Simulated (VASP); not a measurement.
# Adsorption sites of CO on Mo(110), part 4 of 9

Aim: adsorption energies of CO on the high-symmetry sites of Mo(110), at a coverage of 1/4.

VASP 6.6.1, plane waves and PAW; the level of theory is named at each step.

So far. Step 5 (The free molecule): The run ended after 3 ionic steps, 0.000 eV below its first step, once the forces on the free atoms met EDIFFG = -0.03. Step 5 (The free molecule): Energy at zero smearing: -14.45497 eV.

## 6. Relaxing the adsorbate, site ontop

This step: RPBE, no spin polarisation; plane waves and PAW (Mo, C, O) (VASP 6.6.1).

System of this step: Mo12CO (Mo(110)). The cell holds 14 atoms: 12 Mo, 1 C and 1 O. Cell: a = 6.329 Å, b = 5.481 Å, c = 19.475 Å, α = 90.0°, β = 90.0°, γ = 54.7°. It derives from Mo. CO over the ontop site of Mo(110). Vacuum lies along c.

The adsorbate starts over a high-symmetry site, and it relaxes with the upper layers within that symmetry.

File INCAR:

```
SYSTEM = Mo12CO
PREC = Normal
ENCUT = 440
EDIFF = 1E-05
NELM = 120
ISMEAR = 1
SIGMA = 0.15
LREAL = Auto
ALGO = Fast
GGA = RP
NBANDS = 55
LASPH = .TRUE.
LORBIT = 11
LWAVE = .FALSE.
LCHARG = .FALSE.
KPAR = 2
NCORE = 2
IBRION = 2
NSW = 50
ISIF = 2
EDIFFG = -0.03
POTIM = 0.4
MAXMIX = 40
IDIPOL = 3
LDIPOL = .TRUE.
DIPOL = 0.5 0.5 0.529
```

File POSCAR:

```
Mo12CO
1.0
    6.3286272748      0.0000000000      0.0000000000
    3.1643136374      4.4750152616      0.0000000000
    0.0000000000      0.0000000000     19.4750152616
Mo C O
12 1 1
Selective dynamics
Direct
    0.0000000000      0.0000000000      0.3851088100  F F F
    0.5000000000      0.0000000000      0.3851088100  F F F
    0.0000000000      0.5000000000      0.3851088100  F F F
    0.5000000000      0.5000000000      0.3851088100  F F F
    0.7500000000      0.5000000000      0.4955925700  T T T
    0.2500000000      0.5000000000      0.4955925700  T T T
    0.7500000000      0.0000000000      0.4955925700  T T T
    0.2500000000      0.0000000000      0.4955925700  T T T
    0.0000000000      0.0000000000      0.6059095700  T T T
    0.5000000000      0.0000000000      0.6059095700  T T T
    0.0000000000      0.5000000000      0.6059095700  T T T
    0.5000000000      0.5000000000      0.6059095700  T T T
    0.0000000000      0.0000000000      0.7034704700  T T T
    0.0000000000      0.0000000000      0.7625204900  T T T
```

File KPOINTS:

```
Automatic mesh
0
Gamma
5 5 1
0 0 0
```

Potentials, in the order of the species: Mo, C and O (PBE family, release 64).

Launch:

```
> mpirun -np 4 vasp_std
```

Output:

```text
[banner, memory and clock lines left out]
running    4 mpi-ranks, on    1 nodes
 distrk:  each k-point on    2 cores,    2 groups
 distr:  one band on    2 cores,    1 groups

 POSCAR found type information on POSCAR MoC O
 POSCAR found :  3 types and      14 ions
 [... a notice as in an earlier step ...]

 LDA part: xc-table for (Slater+PW92), standard interpolation
 POSCAR, INCAR and KPOINTS ok, starting setup
 FFT: planning ... GRIDC
 FFT: planning ... GRID_SOFT
 FFT: planning ... GRID
 WAVECAR not read
 entering main loop
       N       E                     dE             d eps       ncg     rms          rms(c)
DAV:   1     0.430755015101E+03    0.43076E+03   -0.29016E+04   998   0.105E+03
DAV:   2    -0.820108656047E+02   -0.51277E+03   -0.48452E+03  1319   0.240E+02
DAV:   3    -0.137707467490E+03   -0.55697E+02   -0.53541E+02  1316   0.771E+01
DAV:   4    -0.141403091023E+03   -0.36956E+01   -0.36422E+01  1604   0.183E+01
DAV:   5    -0.141519306777E+03   -0.11622E+00   -0.11528E+00  1508   0.329E+00    0.440E+01
RMM:   6    -0.138284469517E+03    0.32348E+01   -0.40988E+01  1073   0.181E+01    0.213E+01
RMM:   7    -0.205719446657E+03   -0.67435E+02   -0.19518E+02  1432   0.282E+01    0.317E+01
RMM:   8    -0.134208491755E+03    0.71511E+02   -0.54578E+01  1161   0.193E+01    0.128E+01
RMM:   9    -0.130258444585E+03    0.39500E+01   -0.10972E+01  1047   0.109E+01    0.464E+00
RMM:  10    -0.130461376107E+03   -0.20293E+00   -0.63903E+00  1337   0.546E+00    0.387E+00
RMM:  11    -0.130587540922E+03   -0.12616E+00   -0.91720E-01  1085   0.300E+00    0.274E+00
RMM:  12    -0.130512237811E+03    0.75303E-01   -0.81015E-01  1201   0.227E+00    0.223E+00
RMM:  13    -0.130425848720E+03    0.86389E-01   -0.22777E-01  1180   0.136E+00    0.110E+00
RMM:  14    -0.130416667638E+03    0.91811E-02   -0.21959E-01  1272   0.103E+00    0.732E-01
RMM:  15    -0.130408286389E+03    0.83812E-02   -0.49247E-02  1132   0.664E-01    0.349E-01
RMM:  16    -0.130408903183E+03   -0.61679E-03   -0.29713E-02  1360   0.365E-01    0.309E-01
RMM:  17    -0.130406322711E+03    0.25805E-02   -0.81118E-03  1175   0.244E-01    0.163E-01
RMM:  18    -0.130404722339E+03    0.16004E-02   -0.65927E-03  1302   0.179E-01    0.866E-02
RMM:  19    -0.130404231445E+03    0.49089E-03   -0.18240E-03  1281   0.943E-02    0.668E-02
RMM:  20    -0.130403975415E+03    0.25603E-03   -0.55211E-04  1303   0.504E-02    0.514E-02
RMM:  21    -0.130403912736E+03    0.62679E-04   -0.17234E-04  1059   0.356E-02    0.280E-02
RMM:  22    -0.130403991446E+03   -0.78710E-04   -0.13828E-04  1036   0.249E-02    0.243E-02
RMM:  23    -0.130404018806E+03   -0.27360E-04   -0.47134E-05   772   0.159E-02    0.179E-02
RMM:  24    -0.130404080707E+03   -0.61901E-04   -0.72640E-05   877   0.191E-02    0.532E-03
RMM:  25    -0.130404129122E+03   -0.48415E-04   -0.16114E-05   626   0.110E-02    0.461E-03
RMM:  26    -0.130404185868E+03   -0.56746E-04   -0.97176E-06   621   0.818E-03    0.581E-03
RMM:  27    -0.130404214190E+03   -0.28321E-04   -0.53859E-06   594   0.610E-03    0.448E-03
RMM:  28    -0.130404247178E+03   -0.32988E-04   -0.37406E-06   596   0.552E-03    0.191E-03
RMM:  29    -0.130404254825E+03   -0.76466E-05   -0.10303E-06   393   0.348E-03
   1 F= -.13040425E+03 E0= -.13040158E+03  d E =-.130404E+03
 curvature:   0.00 expect dE= 0.000E+00 dE for cont linesearch  0.000E+00
 trial: gam= 0.00000 g(F)=  0.647E+00 g(S)=  0.000E+00 ort = 0.000E+00 (trialstep = 0.100E+01)
 search vector abs. value=  0.647E+00
 bond charge predicted
       N       E                     dE             d eps       ncg     rms          rms(c)
DAV:   1    -0.130117271734E+03    0.28698E+00   -0.11235E+02   990   0.363E+01    0.335E+00
RMM:   2    -0.130254789245E+03   -0.13752E+00   -0.27554E+00  1134   0.484E+00    0.192E+00
RMM:   3    -0.130230160511E+03    0.24629E-01   -0.43230E-01  1131   0.217E+00    0.118E+00
RMM:   4    -0.130206061113E+03    0.24099E-01   -0.35330E-01  1194   0.158E+00    0.789E-01
RMM:   5    -0.130193358960E+03    0.12702E-01   -0.65847E-02  1007   0.913E-01    0.210E-01
RMM:   6    -0.130198318652E+03   -0.49597E-02   -0.43288E-02  1268   0.479E-01    0.254E-01
RMM:   7    -0.130196456590E+03    0.18621E-02   -0.72646E-03  1063   0.273E-01    0.677E-02
RMM:   8    -0.130197284050E+03   -0.82746E-03   -0.21668E-03  1331   0.120E-01    0.527E-02
RMM:   9    -0.130197600403E+03   -0.31635E-03   -0.12980E-03  1336   0.801E-02    0.347E-02
RMM:  10    -0.130197880447E+03   -0.28004E-03   -0.17114E-04  1064   0.423E-02    0.170E-02
RMM:  11    -0.130198132830E+03   -0.25238E-03   -0.93801E-05   911   0.252E-02    0.108E-02
RMM:  12    -0.130198255889E+03   -0.12306E-03   -0.56982E-05   815   0.170E-02    0.557E-03
RMM:  13    -0.130198298898E+03   -0.43009E-04   -0.21846E-05   662   0.121E-02    0.620E-03
RMM:  14    -0.130198309221E+03   -0.10323E-04   -0.71531E-06   604   0.782E-03    0.357E-03
RMM:  15    -0.130198315837E+03   -0.66157E-05   -0.50911E-06   586   0.617E-03
   2 F= -.13019832E+03 E0= -.13019422E+03  d E =0.205939E+00
[... from here on, the cycles between the ionic steps are left out ...]
   3 F= -.13050864E+03 E0= -.13050547E+03  d E =-.104381E+00
   4 F= -.13057016E+03 E0= -.13056613E+03  d E =-.615269E-01
   5 F= -.13059975E+03 E0= -.13059605E+03  d E =-.911162E-01
   6 F= -.13062564E+03 E0= -.13062205E+03  d E =-.258871E-01
   7 F= -.13065199E+03 E0= -.13064873E+03  d E =-.522368E-01
   8 F= -.13064756E+03 E0= -.13064493E+03  d E =0.442706E-02
   9 F= -.13065881E+03 E0= -.13065582E+03  d E =-.682063E-02
  10 F= -.13067040E+03 E0= -.13066778E+03  d E =-.115861E-01
  11 F= -.13068983E+03 E0= -.13068845E+03  d E =-.310236E-01
  12 F= -.13069101E+03 E0= -.13069003E+03  d E =-.322037E-01
  13 F= -.13069657E+03 E0= -.13069544E+03  d E =-.555562E-02
  14 F= -.13069680E+03 E0= -.13069570E+03  d E =-.578703E-02
  15 F= -.13070212E+03 E0= -.13070090E+03  d E =-.531447E-02
  16 F= -.13070656E+03 E0= -.13070513E+03  d E =-.975685E-02
  17 F= -.13070664E+03 E0= -.13070519E+03  d E =-.983505E-02
  18 F= -.13070789E+03 E0= -.13070639E+03  d E =-.125654E-02
  19 F= -.13071091E+03 E0= -.13070926E+03  d E =-.427697E-02
  20 F= -.13071426E+03 E0= -.13071231E+03  d E =-.762638E-02
  21 F= -.13071447E+03 E0= -.13071244E+03  d E =-.783900E-02
  22 F= -.13071614E+03 E0= -.13071415E+03  d E =-.166672E-02
  23 F= -.13071621E+03 E0= -.13071423E+03  d E =-.173170E-02
  24 F= -.13071718E+03 E0= -.13071523E+03  d E =-.977286E-03
  25 F= -.13071957E+03 E0= -.13071770E+03  d E =-.336475E-02
  26 F= -.13072193E+03 E0= -.13072021E+03  d E =-.572416E-02
  27 F= -.13072202E+03 E0= -.13072034E+03  d E =-.581034E-02
  28 F= -.13072243E+03 E0= -.13072077E+03  d E =-.415970E-03
  29 F= -.13072277E+03 E0= -.13072116E+03  d E =-.756524E-03
  30 F= -.13072307E+03 E0= -.13072147E+03  d E =-.299634E-03
  31 F= -.13072326E+03 E0= -.13072166E+03  d E =-.484062E-03
  32 F= -.13072331E+03 E0= -.13072171E+03  d E =-.552157E-04
  33 F= -.13072349E+03 E0= -.13072186E+03  d E =-.229187E-03
 curvature:  -0.35 expect dE=-0.866E-04 dE for cont linesearch -0.826E-04
 ZBRENT: increasing intervall
 opt :   1.2489  next Energy=  -130.723647 (dE=-0.389E-03)
 bond charge predicted
       N       E                     dE             d eps       ncg     rms          rms(c)
DAV:   1    -0.130723659701E+03   -0.17468E-03   -0.38855E-02  1004   0.644E-01    0.422E-02
RMM:   2    -0.130723650943E+03    0.87581E-05   -0.35392E-04  1034   0.639E-02    0.128E-02
RMM:   3    -0.130723665147E+03   -0.14204E-04   -0.14977E-04  1114   0.276E-02    0.705E-03
RMM:   4    -0.130723678664E+03   -0.13517E-04   -0.19309E-05   631   0.127E-02    0.760E-03
RMM:   5    -0.130723681621E+03   -0.29570E-05   -0.10979E-05   606   0.881E-03
  34 F= -.13072368E+03 E0= -.13072201E+03  d E =-.424395E-03
 curvature:  -0.68 expect dE=-0.374E-04 dE for cont linesearch -0.876E-05
 trial: gam=-0.05190 g(F)=  0.549E-04 g(S)=  0.000E+00 ort = 0.871E-04 (trialstep = 0.350E+00)
 search vector abs. value=  0.474E-04
 reached required accuracy - stopping structural energy minimisation
```

Elapsed: 6.6 min, on 4 MPI ranks of Intel Xeon 6975P-C (Granite Rapids), shared host; peak memory 1.1 GiB.

Parts of OUTCAR (step 6):

```text
   k-points           NKPTS =      9   k-points in BZ     NKDIM =      9   number of bands    NBANDS=     55

   NELECT =      82.0000    total number of electrons

 dipolmoment           0.000000      0.000000      0.152266 electrons x Angstroem

 E-fermi :  -0.5459

 k-point     1 :       0.0000    0.0000    0.0000
  band No.  band energies     occupation
    ...
     32      -1.5743      2.00000
     33      -1.3802      2.00000
     34      -1.2986      2.00000
     35      -0.8601      2.01164
     36      -0.5823      1.39722
     37      -0.4570      0.16652
     38      -0.3028     -0.04422
     39      -0.2914     -0.03738
     40       0.4006     -0.00000
     41       0.6346     -0.00000
    ...

  Total       -9.9074798    -10.6858047     -0.2003411      0.0000000      0.0000000      0.0000000
  in kB      -28.7800758    -31.0410190     -0.5819677      0.0000000      0.0000000      0.0000000
  external PRESSURE =     -20.1343542 kB  Pullay stress =       0.0000000 kB

 POSITION                                       TOTAL-FORCE (eV/Angst)
 -----------------------------------------------------------------------------------
      0.00000      0.00000      7.50000        -0.000000      0.000000      0.094973
      3.16431      0.00000      7.50000        -0.000000      0.000000      0.141791
      1.58216      2.23751      7.50000        -0.000000      0.000000     -0.118972
      4.74647      2.23751      7.50000        -0.000000      0.000000     -0.118972
      6.32863      2.22600      9.67194        -0.000000     -0.005196      0.006806
      3.16431      2.24902      9.67194         0.000000      0.005196      0.006806
      4.72843      0.00000      9.62250         0.003005      0.000000      0.001333
      1.60020      0.00000      9.62250        -0.003005      0.000000      0.001333
      0.00000      0.00000     11.89712        -0.000000      0.000000     -0.006948
      3.16431      0.00000     11.78516        -0.000000      0.000000     -0.029933
      1.58216      2.23751     11.82478         0.000000      0.000000      0.009263
      4.74647      2.23751     11.82478        -0.000000      0.000000      0.009263
      0.00000      0.00000     13.93318        -0.000000      0.000000      0.009765
      0.00000      0.00000     15.10692        -0.000000      0.000000     -0.006506
 -----------------------------------------------------------------------------------
    total drift:                               -0.000076     -0.000106     -0.013028

  FREE ENERGIE OF THE ION-ELECTRON SYSTEM (eV)
  ---------------------------------------------------
  free  energy   TOTEN  =      -130.7236816206 eV

  energy  without entropy=     -130.7186558863  energy(sigma->0) =     -130.72200638

 vacuum level on the upper side and lower side of the slab         4.685         3.695

[... 7 parts as in an earlier step ...]

[... 10 further parts left out ...]
```

CONTCAR:

```
Mo12CO
   1.00000000000000
     6.3286272747999996    0.0000000000000000    0.0000000000000000
     3.1643136373999998    4.4750152616000003    0.0000000000000000
     0.0000000000000000    0.0000000000000000   19.4750152615999994
  Mo              C               O
    12     1     1
Selective dynamics
Direct
     0.0000000000000000    0.0000000000000000    0.3851088099999984   F   F   F
     0.5000000000000000    0.0000000000000000    0.3851088099999984   F   F   F
     0.0000000000000000    0.5000000000000000    0.3851088099999984   F   F   F
     0.5000000000000000    0.5000000000000000    0.3851088099999984   F   F   F
     0.7512859578815334    0.4974280842369334    0.4966334842458620   T   T   T
     0.2487140421184667    0.5025719157630667    0.4966334842458620   T   T   T
     0.7471496528315210    0.0000000000000000    0.4940948237924482   T   T   T
     0.2528503471684791    0.0000000000000000    0.4940948237924482   T   T   T
     0.0000000000000000    0.0000000000000000    0.6108915441106605   T   T   T
     0.5000000000000000    0.0000000000000000    0.6051427463142105   T   T   T
     0.0000000000000000    0.5000000000000000    0.6071769359611837   T   T   T
     0.5000000000000000    0.5000000000000000    0.6071769359611837   T   T   T
     0.0000000000000000    0.0000000000000000    0.7154385924086747   T   T   T
     0.0000000000000000    0.0000000000000000    0.7757077051830064   T   T   T
```

Step by step (22 of 34):

| step | energy less that of the first step (eV) | largest force (eV/Å) |
| --- | --- | --- |
| 1 | 0.0000 | 3.2465 |
| 3 | -0.1044 | 3.2638 |
| 4 | -0.1659 | 1.8056 |
| 6 | -0.2214 | 0.7280 |
| 7 | -0.2477 | 0.7259 |
| 9 | -0.2546 | 0.8469 |
| 10 | -0.2661 | 0.8010 |
| 12 | -0.2868 | 0.6428 |
| 14 | -0.2925 | 0.8550 |
| 15 | -0.2979 | 0.5659 |
| 17 | -0.3024 | 0.3284 |
| 18 | -0.3036 | 0.3024 |
| 20 | -0.3100 | 0.1475 |
| 21 | -0.3102 | 0.1767 |
| 23 | -0.3120 | 0.4382 |
| 25 | -0.3153 | 0.2747 |
| 26 | -0.3177 | 0.1204 |
| 28 | -0.3182 | 0.1146 |
| 29 | -0.3185 | 0.2331 |
| 31 | -0.3190 | 0.0812 |
| 32 | -0.3191 | 0.0766 |
| 34 | -0.3194 | 0.0299 |

The atoms that moved most (Å):

| atom | dx | dy | dz | length |
| --- | --- | --- | --- | --- |
| O14 | 0.000 | 0.000 | 0.257 | 0.257 |
| C13 | 0.000 | 0.000 | 0.233 | 0.233 |
| Mo9 | 0.000 | 0.000 | 0.097 | 0.097 |
| Mo7 | -0.018 | 0.000 | -0.029 | 0.034 |
| Mo8 | 0.018 | 0.000 | -0.029 | 0.034 |
| Mo11 | 0.000 | 0.000 | 0.025 | 0.025 |
| Mo12 | 0.000 | 0.000 | 0.025 | 0.025 |
| Mo5 | 0.000 | -0.012 | 0.020 | 0.023 |

The relaxed structure:

```xyz
14
Lattice="6.3286 0.0000 0.0000 3.1643 4.4750 0.0000 0.0000 0.0000 19.4750" Properties=species:S:1:pos:R:3
Mo    0.0000    0.0000    7.5000
Mo    3.1643    0.0000    7.5000
Mo    1.5822    2.2375    7.5000
Mo    4.7465    2.2375    7.5000
Mo    6.3286    2.2260    9.6719
Mo    3.1643    2.2490    9.6719
Mo    4.7284    0.0000    9.6225
Mo    1.6002    0.0000    9.6225
Mo    0.0000    0.0000   11.8971
Mo    3.1643    0.0000   11.7852
Mo    1.5822    2.2375   11.8248
Mo    4.7465    2.2375   11.8248
C     0.0000    0.0000   13.9332
O     0.0000    0.0000   15.1069
```

Numbers from this step:

```yaml
electronic_steps: 246
electrons: 82
free_energy_toten: -130.7237 eV
energy_at_zero_smearing: -130.7220 eV
fermi_energy: -0.5459 eV
dipole_moment: 0, 0, 0.1523 e·Å
```

The run ended after 34 ionic steps, 0.319 eV below its first step, once the forces on the free atoms met EDIFFG = -0.03.

VASP counts the dipole in electrons times Å, so a positive number points the physical dipole along −c.

(Continued in part 5 of 9.)

[Lines on the potential files, build, host, timing and source positions are cut from VASP's logs without a mark.]

[Logs are printed without paths, hosts, clocks, repeated set-up lines and the standing remarks that a program may print on its own settings, such as how far it seeks lower states.]

[Hosts, paths, dates, database ids (printed as entryN), source tags and the programs' standing remarks are cut or masked in the printed files.]

[Runs that stopped without an error message from VASP are left out.]

[In band tables of VASP the shares of atoms and orbitals are scaled to a sum of 1 inside the atoms' spheres.]
